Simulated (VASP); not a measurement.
Method: PBE GGA, VASP's PBE PAW potentials (set 64) (plane waves; VASP).

VASP ran on this input.

INCAR:
```
! general
SYSTEM =Ge(111) with 1 NH2
PREC   =Normal
ENCUT  =450
LREAL  =Auto
LASPH  =.TRUE.
SYMPREC=1E-4

! electronic loop
EDIFF  =1E-6
NELM   =100
NELMIN =4
ALGO   =Normal
LMAXMIX=4

! smearing
ISMEAR =0
SIGMA  =0.05

! functional
GGA    =PE

! spin
ISPIN  =2
MAGMOM =39*0.0256
NUPDOWN=1

! output
LWAVE  =.FALSE.
LCHARG =.FALSE.
LORBIT =11
LVHAR  =.TRUE.

! other
LDIPOL =.TRUE.
IDIPOL =3
DIPOL  =0.5 0.5 0.5
```

### POSCAR
```
Ge(111) with 1 NH2
1
    8.1458700000     0.0000000000     0.0000000000
   -4.0729350000     7.0545300000     0.0000000000
    0.0000000000     0.0000000000    29.7279970000
Ge H N
32 6 1
Direct
  0.9999778675   0.9999744892   0.3055421464
  0.1666075559   0.3332650766   0.3329884902
  0.1666354537   0.3333395967   0.4169266489
  0.3334309180   0.1668296637   0.4453015466
  0.3332719833   0.1665793912   0.5291877291
  0.9997520395   0.0001526659   0.5570528591
  0.9997780108   0.0012815015   0.6413985216
  0.1671276822   0.3337491638   0.6689700767
  0.9999908470   0.5000061326   0.3055597256
  0.1667157905   0.8333917606   0.3330079739
  0.1666296150   0.8332991291   0.4169090570
  0.3334217563   0.6665552907   0.4453550457
  0.3332999498   0.6667507457   0.5291140867
  0.9998774369   0.4995817078   0.5570302074
  0.9993889431   0.4984260844   0.6415008327
  0.1640571091   0.8321006194   0.6664832639
  0.4999727536   0.9999748196   0.3055426812
  0.6666864065   0.3332684162   0.3329909247
  0.6666728672   0.3333454803   0.4169247407
  0.8333562985   0.1666955956   0.4453116758
  0.8333719723   0.1666838647   0.5293275387
  0.5003562299   0.0000441896   0.5570694593
  0.5016020461   0.0011889171   0.6415719477
  0.6664888912   0.3337538545   0.6689896959
  0.5000011640   0.5000115830   0.3055995805
  0.6667349483   0.8334402943   0.3330012729
  0.6666489134   0.8333209425   0.4169137647
  0.8331882206   0.6665650267   0.4453517859
  0.8334010819   0.6667459516   0.5291363664
  0.5000606921   0.4999734595   0.5568037879
  0.4998926163   0.4997398278   0.6417595792
  0.6662539892   0.8327126735   0.6688130552
  0.0000038628   0.0000073661   0.2526189627
  0.9999962188   0.4999882419   0.2526303283
  0.5000042528   0.0000060486   0.2526187028
  0.4999902422   0.4999873812   0.2526588058
  0.1220806978   0.9183747825   0.7473173344
  0.0948078159   0.7016701198   0.7473300076
  0.1702268602   0.8346101449   0.7334767899
```

File KPOINTS:
```
Automatic mesh
0
G
4 4 1
```

POTCAR, in this order: Ge H N (PBE.64 set). Program: vasp_std. Read from the step before: WAVECAR.

Output

### OSZICAR
```
       N       E                     dE             d eps       ncg     rms          rms(c)
DAV:   1    -0.168725487060E+03   -0.16873E+03   -0.87915E-05  4680   0.385E-02    0.986E-03
DAV:   2    -0.168725520886E+03   -0.33826E-04   -0.52870E-04  4976   0.954E-02    0.178E-02
DAV:   3    -0.168725464663E+03    0.56222E-04   -0.18654E-04  4448   0.574E-02    0.111E-03
DAV:   4    -0.168725464950E+03   -0.28705E-06   -0.32151E-06  3592   0.313E-03
   1 F= -.16872546E+03 E0= -.16871624E+03  d E =-.184538E-01  mag=     1.0000
```

**OUTCAR**
```
------------------------ aborting loop because EDIFF is reached ----------------------------------------
  FORCE on cell =-STRESS in cart. coord.  units (eV):
  Direction    XX          YY          ZZ          XY          YZ          ZX
  --------------------------------------------------------------------------------------
  Total        2.8412308      2.9268855     -2.2134834     -0.1194605      0.1653341      0.2171990
  in kB        2.6646850      2.7450175     -2.0759441     -0.1120376      0.1550608      0.2037029
  external PRESSURE =       1.1112528 kB  Pullay stress =       0.0000000 kB
  volume of cell :     1708.33
      direct lattice vectors                 reciprocal lattice vectors
     8.145870000  0.000000000  0.000000000     0.122761596  0.070876444  0.000000000
    -4.072935000  7.054530000  0.000000000     0.000000000  0.141752888  0.000000000
     0.000000000  0.000000000 29.727997000     0.000000000  0.000000000  0.033638324
 POSITION                                       TOTAL-FORCE (eV/Angst)
 -----------------------------------------------------------------------------------
      4.07286      7.05435      9.08316         0.003430     -0.000633      0.050294
     -0.00020      2.35103      9.89908        -0.003733     -0.005171     -0.074451
     -0.00028      2.35155     12.39439        -0.002686      0.002170     -0.050085
      2.03660      1.17690     13.23792        -0.009978     -0.019036     -0.045978
      2.03632      1.17514     15.73169         0.010099     -0.019024      0.009126
      8.14323      0.00108     16.56007        -0.041711      0.007796      0.015736
      8.13884      0.00904     19.06749        -0.176116      0.128075     -0.026721
      0.00206      2.35444     19.88714         0.039341      0.039252      0.090275
      6.10930      3.52731      9.08368         0.001979      0.005053      0.056053
     -2.03631      5.87919      9.89966         0.000051     -0.003154     -0.080265
     -2.03663      5.87853     12.39387         0.003283     -0.000995     -0.044594
      0.00117      4.70223     13.23951        -0.015352      0.004661     -0.073499
     -0.00061      4.70361     15.72950        -0.005514      0.014963     -0.002680
      6.11011      3.52431     16.55939        -0.005659     -0.044325      0.023928
      6.11084      3.51616     19.07053         0.004099     -0.217654     -0.010664
     -2.05270      5.87008     19.81321         0.016044      0.007259      1.378302
     -0.00012      7.05435      9.08317         0.001278     -0.000072      0.049195
      4.07336      2.35105      9.89915         0.001847     -0.006041     -0.073556
      4.07294      2.35160     12.39434         0.009646      0.003821     -0.050191
      6.10947      1.17596     13.23822        -0.002951     -0.002303     -0.019202
      6.10965      1.17588     15.73585         0.005364      0.003689     -0.030520
      4.07566      0.00031     16.56056         0.033480      0.011964      0.043436
      4.08114      0.00839     19.07265         0.042575      0.044197      0.051506
      4.06977      2.35448     19.88772        -0.038110      0.030859      0.057447
      2.03643      3.52735      9.08486         0.002810      0.004148      0.069355
      2.03659      5.87953      9.89946        -0.001774      0.000325     -0.080254
      2.03637      5.87869     12.39401         0.005124      0.007241     -0.049424
      4.07217      4.70230     13.23942        -0.003060     -0.001774     -0.060242
      4.07316      4.70358     15.73016         0.025228      0.014740     -0.003717
      2.03707      3.52708     16.55266         0.002961     -0.001129     -0.018311
      2.03665      3.52543     19.07823         0.001002     -0.005982      0.040931
      2.03563      5.87440     19.88247        -0.009192     -0.036219     -0.007683
      0.00000      0.00005      7.50986         0.000348      0.001265      0.042996
      6.10942      3.52718      7.51019         0.000605     -0.000258      0.048392
      4.07295      0.00004      7.50985         0.000512      0.001074      0.042687
      2.03644      3.52718      7.51104         0.000022     -0.000252      0.062596
     -2.74603      6.47870     22.21625         0.097239     -0.173437     -0.219314
     -2.08556      4.94995     22.21662        -0.070540      0.157206     -0.207864
     -2.01267      5.88778     21.80480         0.078008      0.047700     -0.903041
 -----------------------------------------------------------------------------------
    total drift:                               -0.026454     -0.034372      0.156049
  FREE ENERGIE OF THE ION-ELECTRON SYSTEM (eV)
  ---------------------------------------------------
  free  energy   TOTEN  =      -168.7254649505 eV

  energy  without entropy=     -168.7070111909  energy(sigma->0) =     -168.71623807

 total charge

# of ion       s       p       d       tot
------------------------------------------
    1        1.113   1.274   0.066   2.453
    2        1.126   1.224   0.053   2.404
    3        1.134   1.207   0.054   2.395
    4        1.140   1.198   0.054   2.392
    5        1.144   1.202   0.054   2.400
    6        1.148   1.185   0.055   2.389
    7        1.142   1.210   0.055   2.407
    8        1.193   1.097   0.040   2.331
    9        1.112   1.273   0.066   2.452
   10        1.127   1.224   0.053   2.404
   11        1.136   1.204   0.054   2.393
   12        1.140   1.199   0.054   2.393
   13        1.145   1.203   0.054   2.402
   14        1.148   1.182   0.055   2.386
   15        1.141   1.210   0.055   2.406
   16        1.110   1.184   0.091   2.385
   17        1.113   1.273   0.066   2.453
   18        1.126   1.224   0.053   2.404
   19        1.134   1.207   0.054   2.395
   20        1.136   1.201   0.054   2.391
   21        1.136   1.208   0.054   2.398
   22        1.147   1.185   0.055   2.387
   23        1.144   1.200   0.054   2.398
   24        1.196   1.090   0.041   2.327
   25        1.111   1.274   0.066   2.452
   26        1.126   1.224   0.053   2.404
   27        1.134   1.206   0.054   2.394
   28        1.140   1.199   0.054   2.393
   29        1.145   1.203   0.054   2.401
   30        1.152   1.167   0.056   2.375
   31        1.141   1.194   0.055   2.390
   32        1.193   1.089   0.041   2.322
   33        0.526   0.011   0.000   0.537
   34        0.526   0.011   0.000   0.536
   35        0.526   0.011   0.000   0.537
   36        0.525   0.011   0.000   0.536
   37        0.631   0.079   0.000   0.710
   38        0.632   0.079   0.000   0.711
   39        1.233   2.588   0.000   3.821
--------------------------------------------------
tot         41.073  41.210   1.779  84.062

 magnetization (x)

# of ion       s       p       d       tot
...
```
(Selected blocks of OUTCAR.)

This is a single-point run on an unrelaxed geometry: forces reach 1.38 eV/Å and pull the N atom and the Ge atom below it together.  The total moment was held at 1 μB by NUPDOWN, so it is an input and not a result.

The cell is a thin slab with vacuum, built from Ge (diamond), with H on the bottom face and one NH2 on the top face, whose other three surface Ge atoms are bare.
